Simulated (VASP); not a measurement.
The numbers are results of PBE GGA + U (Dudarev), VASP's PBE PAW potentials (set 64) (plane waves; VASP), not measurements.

VASP ran on this input.

File POSCAR:
```
ZnSnO3
5.6591230
  0.4727667167   0.2729520104   0.8378476665
 -0.4727667167   0.2729520104   0.8378476665
  0.0000000000  -0.5459040208   0.8378476665
Zn Sn O
2 2 6
Direct
  0.2840700000   0.2840700000   0.2840700000
  0.7840700000   0.7840700000   0.7840700000
  0.0018400000   0.0018400000   0.0018400000
  0.5018400000   0.5018400000   0.5018400000
  0.8927700000   0.2128100000   0.6071000000
  0.6071000000   0.8927700000   0.2128100000
  0.2128100000   0.6071000000   0.8927700000
  0.1071000000   0.7128100000   0.3927700000
  0.7128100000   0.3927700000   0.1071000000
  0.3927700000   0.1071000000   0.7128100000
```

INCAR:
```
SYSTEM  =  ZnSnO3
PREC  =  Accurate; ENCUT  =  400; LREAL  =  .FALSE.
LASPH  =  .TRUE.
EDIFF  =  1E-6; NELM  =  100; ALGO  =  Normal
LMAXMIX  =  4
ISMEAR  =  -1; SIGMA  =  0.02
GGA  =  PE
LDAUL  =  2 -1 -1
LDAUU  =  1.0 0 0
LDAUJ  =  0 0 0
LDAU  =  .TRUE.; LDAUTYPE  =  2
ISIF  =  2
LWAVE  =  .FALSE.; LCHARG  =  .FALSE.
```

File KPOINTS:
```
Automatic mesh
0
Gamma
5 5 5
0 0 0
```

POTCAR, in this order: Zn Sn_d O (PBE.64 set). Program: vasp_std.

At this cut-off the stress carries a Pulay error, which pulls relaxed volumes low. Unless said otherwise, spin-orbit coupling is left out, though it shifts the bands of the heavy elements here.

**Question.** What does the run give for the energy per atom (σ→0), pressure, band gap (on the k-mesh)?

**Answer.** 
```json
{
 "energy per atom (σ→0)": "-5.478 eV/atom",
 "band gap (on the k-mesh)": "1.13 eV",
 "pressure": "-5.87 GPa"
}
```

### OSZICAR
```
...
DAV:   9    -0.547743848878E+02    0.18200E+00   -0.66290E-01  3476   0.112E+01    0.591E-01
DAV:  10    -0.547799191878E+02   -0.55343E-02   -0.10702E-01  2352   0.311E+00    0.218E-01
DAV:  11    -0.547803208308E+02   -0.40164E-03   -0.10073E-02  3212   0.125E+00    0.123E-01
DAV:  12    -0.547803916201E+02   -0.70789E-04   -0.17459E-03  2620   0.311E-01    0.385E-02
DAV:  13    -0.547804024908E+02   -0.10871E-04   -0.11939E-04  2364   0.121E-01    0.139E-02
DAV:  14    -0.547804052111E+02   -0.27203E-05   -0.15126E-05  2164   0.292E-02    0.106E-02
DAV:  15    -0.547804044185E+02    0.79259E-06   -0.43233E-06  1980   0.195E-02
   1 F= -.54780404E+02 E0= -.54780404E+02  d E =-.275819E-10
```

The structure comes from a computed database's ZnSnO3 entry; how it stands against other phases isn't given here. The cell was not relaxed at this level. The run is one of a series of settings (LDAU = .TRUE., LDAUJ = 0 0 0, LDAUL = 2 -1 -1, LDAUTYPE = 2, LDAUU = 1.0 0 0 against the base run), some of them coarse on purpose.
